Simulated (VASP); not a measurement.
Data:

```xyz
3
Lattice="0.0000 2.7627 2.7329 2.7625 0.0000 2.7329 2.7625 2.7627 0.0000" Properties=species:S:1:pos:R:3 pbc="T T T"
Ce     0.0000     0.0000     0.0000
O      1.3812     1.3814     1.3664
O      4.2228     4.1441     4.0993
```

Level of theory: PBE GGA, VASP's PBE PAW potentials (set 64) (plane waves; VASP). Settings: 520 eV cut-off, 6×6×6 Γ-centred mesh, Gaussian smearing of 0.050 eV, potentials Ce O.

Q: Estimate the energy per atom (σ→0), pressure, largest force.

A: 
The energy per atom (σ→0) is -842.6 kJ/mol of atoms. The pressure is -3.52 GPa and the largest force is 0.478 eV/Å.

The compound is CeO2 in the fluorite structure. The cell was not relaxed at this level, atoms are displaced from their ideal sites. The run is not spin-polarised, so no magnetic state was tried.
